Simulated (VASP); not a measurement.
Calculation: LDA (Ceperley-Alder, Perdew-Zunger), VASP's LDA PAW potentials (set 64) (plane waves; VASP).

VASP input:

### POSCAR
```
Na2Te
5.0278740
  0.0000000000   0.7071067604   0.7071067604
  0.7071067604   0.0000000000   0.7071067604
  0.7071067604   0.7071067604   0.0000000000
Na Te
2 1
Direct
  0.2500000000   0.2500000000   0.2500000000
  0.7500000000   0.7500000000   0.7500000000
  0.0000000000   0.0000000000   0.0000000000
```

### INCAR
```
ALGO  =  Normal
CSHIFT  =  0.1
EDIFF  =  1E-7
ENCUT  =  400
ISMEAR  =  0
LASPH  =  .True.
LCHARG  =  .False.
LMAXMIX  =  4
LOPTICS  =  .True.
LREAL  =  .False.
LWAVE  =  .False.
NBANDS  =  42
NEDOS  =  1001
NELM  =  100
PREC  =  Accurate
SIGMA  =  0.01
SYSTEM  =  Na2Te
```

File KPOINTS:
```
K-points
0
gamma
7 7 7
```

POTCAR, in this order: Na_pv Te (LDA.64 set). Program: vasp_std.

The dielectric response may not be converged in the k-mesh; for small gaps it tends to come out too large. Unless said otherwise, spin-orbit coupling is left out, though it shifts the bands of the heavy elements here.

Question: Predict the energy per atom (σ→0), band gap (on the k-mesh).

Answer: 
```yaml
energy per atom (σ→0): -3.164 eV/atom
band gap (on the k-mesh): 2.07 eV
```

OSZICAR:
```
...
DAV:   9    -0.949142101913E+01   -0.11339E-03   -0.61363E-04  2076   0.663E-02    0.810E-02
DAV:  10    -0.949139078293E+01    0.30236E-04   -0.14932E-04  2086   0.564E-02    0.679E-02
DAV:  11    -0.949141740277E+01   -0.26620E-04   -0.29230E-05  1912   0.134E-02    0.958E-03
DAV:  12    -0.949141504438E+01    0.23584E-05   -0.29906E-06  1928   0.458E-03    0.416E-03
DAV:  13    -0.949141519817E+01   -0.15379E-06   -0.81901E-07  2042   0.233E-03    0.271E-03
DAV:  14    -0.949141517566E+01    0.22508E-07   -0.44874E-08  1830   0.751E-04
   1 F= -.94914152E+01 E0= -.94914152E+01  d E =-.228515E-11
 imaginary and real dielectric function
```

The structure comes from a computed database's Na2Te entry (Fm-3m); how it stands against other phases isn't given here. It was relaxed first, which changed the volume by -6 %.
